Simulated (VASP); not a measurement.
# Si4Br in VASP: a series of runs

The runs below take Si4Br through work function, with PBE.

Program: VASP 6.6.1. These are calculated values, not measurements. Logs are shortened: lines on timing, memory, paths and dates and some standing lists are left out, and cuts for length are marked.

## Step 1: The structure

The cell holds a slab with vacuum, 10 atoms: a = 3.867 Å, b = 3.867 Å, c = 28.761 Å, α = 90.00°, β = 90.00°, γ = 120.00°.

The cell was built by a generator and needn't be a form met in nature.

## Step 2: Work function, PBE

INCAR reads:

```
SYSTEM = Si4Br
PREC = Accurate ; ENCUT = 520
EDIFF = 1E-6 ; ISMEAR = 0
SIGMA = 0.03 ; LREAL = .FALSE.
LASPH = .TRUE. ; NELM = 100
ALGO = Normal ; ISIF = 2
LWAVE = .FALSE. ; LCHARG = .TRUE.
LDIPOL = .TRUE. ; IDIPOL = 3
DIPOL = 0.5 0.5 0.500 ; GGA = PE
LVHAR = .TRUE. ; LVACPOTAV = .TRUE.
KPAR = 4
```

KPOINTS reads:

```
regular mesh
0
G
  8 8 1
  0 0 0
```

POSCAR reads:

```
Si4Br                                   
1.0
    3.8668983000      0.0000000000      0.0000000000
   -1.9334491000      3.3488322000      0.0000000000
    0.0000000000      0.0000000000     28.7612019600
  Si              Br            
     8     2
Direct
     1.0000000000000000    0.0000000000000000    0.3219974212390289
     0.6666669999999968    0.3333330000000032    0.3487989726822529
     0.6666669999999968    0.3333330000000032    0.4312780235560226
     0.3333330000000032    0.6666669999999968    0.4588065515673436
     0.3333330000000032    0.6666669999999968    0.5411969384326538
     0.0000000000000000    0.0000000000000000    0.5687254764439758
     0.0000000000000000    1.0000000000000000    0.6512010273177471
     0.6666669999999968    0.3333330000000032    0.6780025787609710
     0.6666669999999968    0.3333330000000032    0.7559925828535393
     0.0000000000000000    1.0000000000000000    0.2440074171464607
```

Potentials or basis: VASP PAW PBE potentials, release 64 (Si, Br).

The run is started by

```console
$ cat potpaw_PBE.64/Si/POTCAR potpaw_PBE.64/Br/POTCAR > POTCAR
$ mpirun -np 4 vasp_std > vasp.out
```

OUTCAR:

```text
SYSTEM = Si4Br
   PREC = Accurate
   ENCUT = 520
   EDIFF = 1E-6
   ISMEAR = 0
   LREAL = .FALSE.
   LASPH = .TRUE.
   NELM = 100
   ISIF = 2
   GGA = PE

 ion  position               nearest neighbor table
   1  0.000  0.000  0.322-  10 2.24   2 2.36   2 2.36   2 2.36
   2  0.667  0.333  0.349-   1 2.36   1 2.36   1 2.36   3 2.37
   3  0.667  0.333  0.431-   4 2.37   4 2.37   4 2.37   2 2.37
   4  0.333  0.667  0.459-   3 2.37   3 2.37   3 2.37   5 2.37
   5  0.333  0.667  0.541-   6 2.37   6 2.37   6 2.37   4 2.37
   6  0.000  0.000  0.569-   5 2.37   5 2.37   5 2.37   7 2.37
   7  0.000  0.000  0.651-   8 2.36   8 2.36   8 2.36   6 2.37
   8  0.667  0.333  0.678-   9 2.24   7 2.36   7 2.36   7 2.36
   9  0.667  0.333  0.756-   8 2.24
  10  0.000  0.000  0.244-   1 2.24

  LATTYP: Found a hexagonal cell.
 ALAT       =     3.8668983000
 C/A-ratio  =     7.4377963237

  Lattice vectors:

 A1 = (   3.8668983000,   0.0000000000,   0.0000000000)
 A2 = (  -1.9334491000,   3.3488322000,   0.0000000000)
 A3 = (   0.0000000000,   0.0000000000,  28.7612019600)

Analysis of symmetry for initial positions (statically):
=====================================================================
 Subroutine PRICEL returns:
 Original cell was already a primitive cell.

 Routine SETGRP: Setting up the symmetry group for a
 hexagonal supercell.

 Subroutine GETGRP returns: Found 12 space group operations
 (whereof  6 operations were pure point group operations)
 out of a pool of 24 trial point group operations.

The static configuration has the point symmetry C_3v.
 The point group associated with its full space group is D_3d.

Analysis of symmetry for dynamics (positions and initial velocities):
=====================================================================
 Subroutine PRICEL returns:
 Original cell was already a primitive cell.

 Routine SETGRP: Setting up the symmetry group for a
 hexagonal supercell.

 Subroutine GETGRP returns: Found 12 space group operations
 (whereof  6 operations were pure point group operations)
 out of a pool of 24 trial point group operations.

The dynamic configuration has the point symmetry C_3v.
 The point group associated with its full space group is D_3d.

 Subroutine INISYM returns: Found 12 space group operations
 (whereof  6 operations are pure point group operations),
 and found     1 'primitive' translations

----------------------------------------------------------------------------------------

                                     Primitive cell

  volume of cell :     372.4459

  direct lattice vectors                    reciprocal lattice vectors
     3.866898300  0.000000000  0.000000000     0.258605198  0.149305775  0.000000000
    -1.933449100  3.348832200  0.000000000     0.000000000  0.298611558  0.000000000
     0.000000000  0.000000000 28.761201960     0.000000000  0.000000000  0.034769062

  length of vectors
     3.866898300  3.866898308 28.761201960     0.298611558  0.298611558  0.034769062

  position of ions in fractional coordinates (direct lattice)
     0.000000000  0.000000000  0.321997421
     0.666667000  0.333333000  0.348798973
     0.666667000  0.333333000  0.431278024
     0.333333000  0.666667000  0.458806552
     0.333333000  0.666667000  0.541196938
     0.000000000  0.000000000  0.568725476
     0.000000000  0.000000000  0.651201027
     0.666667000  0.333333000  0.678002579
     0.666667000  0.333333000  0.755992583
     0.000000000  0.000000000  0.244007417

  ion indices of the primitive-cell ions
   primitive index   ion index
                 1           1
                 2           2
                 3           3
                 4           4
                 5           5
                 6           6
                 7           7
                 8           8
                 9           9
                10          10

----------------------------------------------------------------------------------------

 KPOINTS: regular mesh

Automatic generation of k-mesh.
 Grid dimensions read from file:
 generate k-points for:    8    8    1

 Generating k-lattice:

  Cartesian coordinates                     Fractional coordinates (reciprocal lattice)
     0.032325650  0.018663222  0.000000000     0.125000000  0.000000000  0.000000000
     0.000000000  0.037326445  0.000000000     0.000000000  0.125000000  0.000000000
     0.000000000  0.000000000  0.034769062     0.000000000  0.000000000  1.000000000

  Length of vectors
     0.037326445  0.037326445  0.034769062

  Shift w.r.t. Gamma in fractional coordinates (k-lattice)
     0.000000000  0.000000000  0.000000000

 Subroutine IBZKPT returns following result:
 ===========================================

 Found     10 irreducible k-points:

 Following reciprocal coordinates:
            Coordinates               Weight
  0.000000  0.000000  0.000000      1.000000
  0.125000 -0.000000  0.000000      6.000000
  0.250000 -0.000000  0.000000      6.000000
  0.375000  0.000000  0.000000      6.000000
  0.500000 -0.000000  0.000000      3.000000
  0.125000  0.125000  0.000000      6.000000
  0.250000  0.125000  0.000000     12.000000
  0.375000  0.125000  0.000000     12.000000
  0.250000  0.250000  0.000000      6.000000
  0.375000  0.250000  0.000000      6.000000
   k-points           NKPTS =     10   k-points in BZ     NKDIM =     10   number of bands    NBANDS=     29
   number of dos      NEDOS =    301   number of ions     NIONS =     10
   total plane-waves  NPLWV = 194400
   dimension x,y,z NGX =    30 NGY =   30 NGZ =  216
   dimension x,y,z NGXF=    60 NGYF=   60 NGZF=  432
   ions per type =               8   2
   NGX,Y,Z   is equivalent  to a cutoff of  12.90, 12.90, 12.49 a.u.
   NGXF,Y,Z  is equivalent  to a cutoff of  25.80, 25.80, 24.97 a.u.
 SYSTEM =  Si4Br
   PREC   = accura    normal or accurate (medium, high low for compatibility)
   ISTART =      0    job   : 0-new  1-cont  2-samecut
   ICHARG =      2    charge: 1-file 2-atom 10-const
   ISPIN  =      1    spin polarized calculation?
   LNONCOLLINEAR =      F non collinear calculations
   LSORBIT =      F    spin-orbit coupling
   LASPH  =      T    aspherical Exc in radial PAW
   ENCUT  =  520.0 eV  38.22 Ry    6.18 a.u.   7.19  7.19 53.48*2*pi/ulx,y,z
   NELM   =    100;   NELMIN=  2; NELMDL= -5     # of ELM steps
   EDIFF  = 0.1E-05   stopping-criterion for ELM
   LREAL  =      F    real-space projection
   EDIFFG = 0.1E-04   stopping-criterion for IOM
   NSW    =      0    number of steps for IOM
   IBRION =     -1    ionic relax: 0-MD 1-quasi-New 2-CG
   NFREE  =      0    steps in history (QN), initial steepest desc. (CG)
   ISIF   =      2    stress and relaxation
   ISYM   =      2    0-nonsym 1-usesym 2-fastsym
   POTIM  = 0.5000    time-step for ionic-motion
   TEBEG  =    0.0;   TEEND  =   0.0 temperature during run
   PSTRESS=    0.0 pullay stress
   NELECT =      46.0000    total number of electrons
   NUPDOWN=      -1.0000    fix difference up-down
   EMIN   =  10.00;   EMAX   =-10.00  energy-range for DOS
   EFERMI =   0.00;   METHOD = LEGACY
   ISMEAR =     0;   SIGMA  =   0.03  broadening in eV -4-tet -1-fermi 0-gaus
   EFERMI_NEDOS =   21; number of points for ismear=-14 and -15
   IALGO  =     38    algorithm
   IMIX   =      4    mixing-type and parameters
     AMIX     =   0.40;   BMIX     =  1.00
     AMIX_MAG =   1.60;   BMIX_MAG =  1.00
  volume/ion in A,a.u.               =      37.24       251.34
  Fermi-wavevector in a.u.,A,eV,Ry     =   0.815279  1.540654  9.043524  0.664680
  Thomas-Fermi vector in A             =   1.925338
   LORBIT       =      0    0 simple, 1 ext, 2 COOP (PROOUT), +10 PAW based schemes
   GGA     = PE    functional components
   LHFCALC =     F    Hartree Fock is set to
   AEXX    =    0.0000 exact exchange contribution
   IVDW    =     0    specifies the selected vdW correction
   LEPSILON=     F    determine dielectric tensor
   LRPA    =     F    only Hartree local field effects (RPA)
 non-spin polarized calculation
 Gauss-broadening in eV      SIGMA  =   0.03
  energy-cutoff  :      520.00
  volume of cell :      372.45
 maximum number of plane-waves:     10071
 NGX is ok and might be reduce to    30
   NGX = 15   NGY = 15   NGZ =107

 number of electron      46.0000000 magnetization

 dipolmoment           0.000000      0.000000     -0.000850 electrons x Angstroem

 Free energy of the ion-electron system (eV)
  ---------------------------------------------------
  ext. energy  EPLUGINS =         0.00000000
  ---------------------------------------------------
  free energy    TOTEN  =       -48.39767378 eV

  energy without entropy =      -48.39767378  energy(sigma->0) =      -48.39767378

 E-fermi :   0.6612     XC(G=0):  -5.7959

 val. band max:        0.5088640001   @ k =   0.0000   0.0000   0.0000
 cond. band min:       1.3528059600   @ k =   0.5000  -0.0000   0.0000
 fundamental gap:      0.8439419599
 Fermi energy:         0.6612419344

 k-point     1 :       0.0000    0.0000    0.0000
  band No.  band energies     occupation
      1     -14.6596      2.00000
      2     -14.6478      2.00000
      3     -11.1605      2.00000
      4     -10.6647      2.00000
      5      -9.9624      2.00000
      6      -9.3168      2.00000
[... 21 lines left out ...]
     28       3.3335      0.00000
     29       3.3335      0.00000

 k-point     2 :       0.1250   -0.0000    0.0000
  band No.  band energies     occupation
      1     -14.6156      2.00000
      2     -14.6038      2.00000
      3     -10.9842      2.00000
      4     -10.4934      2.00000
      5      -9.7951      2.00000
      6      -9.1452      2.00000
[... 248 lines left out ...]
 k-point    10 :       0.3750    0.2500    0.0000
  band No.  band energies     occupation
      1     -14.3099      2.00000
      2     -14.2980      2.00000
      3      -8.4672      2.00000
      4      -8.2760      2.00000
      5      -7.9635      2.00000
      6      -7.2500      2.00000
[... 21 lines left out ...]
     28       3.8835      0.00000
     29       4.6408      0.00000

------------------------ aborting loop because EDIFF is reached ----------------------------------------

  FORCE on cell =-STRESS in cart. coord.  units (eV):
  Direction    XX          YY          ZZ          XY          YZ          ZX
  --------------------------------------------------------------------------------------
  -------------------------------------------------------------------------------------
  Total        1.4544696      1.4544696     -0.2754092      0.0000000     -0.0000000     -0.0000000
  in kB        6.2567968      6.2567970     -1.1847478      0.0000001     -0.0000000     -0.0000000
  external PRESSURE =       3.7762820 kB  Pullay stress =       0.0000000 kB

 VOLUME and BASIS-vectors are now :
 -----------------------------------------------------------------------------
  energy-cutoff  :      520.00
  volume of cell :      372.45
      direct lattice vectors                 reciprocal lattice vectors
     3.866898300  0.000000000  0.000000000     0.258605198  0.149305775  0.000000000
    -1.933449100  3.348832200  0.000000000     0.000000000  0.298611558  0.000000000
     0.000000000  0.000000000 28.761201960     0.000000000  0.000000000  0.034769062

 POSITION                                       TOTAL-FORCE (eV/Angst)
 -----------------------------------------------------------------------------------
      0.00000      0.00000      9.26103         0.000000     -0.000000      0.005760
      1.93345      1.11628     10.03188         0.000000     -0.000000      0.007582
      1.93345      1.11628     12.40407         0.000000     -0.000000      0.003229
     -0.00000      2.23256     13.19583        -0.000000     -0.000000      0.008318
     -0.00000      2.23256     15.56547        -0.000000     -0.000000     -0.008318
      0.00000      0.00000     16.35723        -0.000000      0.000000     -0.003229
      0.00000      0.00000     18.72932         0.000000     -0.000000     -0.007582
      1.93345      1.11628     19.50017        -0.000000      0.000000     -0.005760
      1.93345      1.11628     21.74326         0.000000      0.000000     -0.006674
      0.00000      0.00000      7.01795         0.000000     -0.000000      0.006674
 -----------------------------------------------------------------------------------
    total drift:                               -0.001460      0.000843     -0.039926

  FREE ENERGIE OF THE ION-ELECTRON SYSTEM (eV)
  ---------------------------------------------------
  free  energy   TOTEN  =       -48.3976737819 eV

  energy  without entropy=      -48.3976737819  energy(sigma->0) =      -48.39767378

 vacuum level on the upper side and lower side of the slab         5.850         5.862
```

Run time: 2.4 min. Hardware: 4 MPI ranks of AMD EPYC 7R43 (Zen 3), shared host; peak memory 0.43 GiB.

What came out:

* Free energy: -48.3977 eV
* Largest force: 0.008 eV/Å
* Band gap on the k mesh: 0.84 eV, indirect (least direct gap 1.49 eV)
* Ionisation potential of the upper face: 5.34 eV

Forces in eV/Å, atoms in the order of the input:
```
Si   0.000  0.000  0.006
Si   0.000  0.000  0.008
Si   0.000  0.000  0.003
Si   0.000  0.000  0.008
Si   0.000  0.000 -0.008
Si   0.000  0.000 -0.003
Si   0.000  0.000 -0.008
Si   0.000  0.000 -0.006
Br   0.000  0.000 -0.007
Br   0.000  0.000  0.007
```

A hybrid or GW would open this gap; PBE tends to underestimate it.

(Continued in part 2 of 2.)
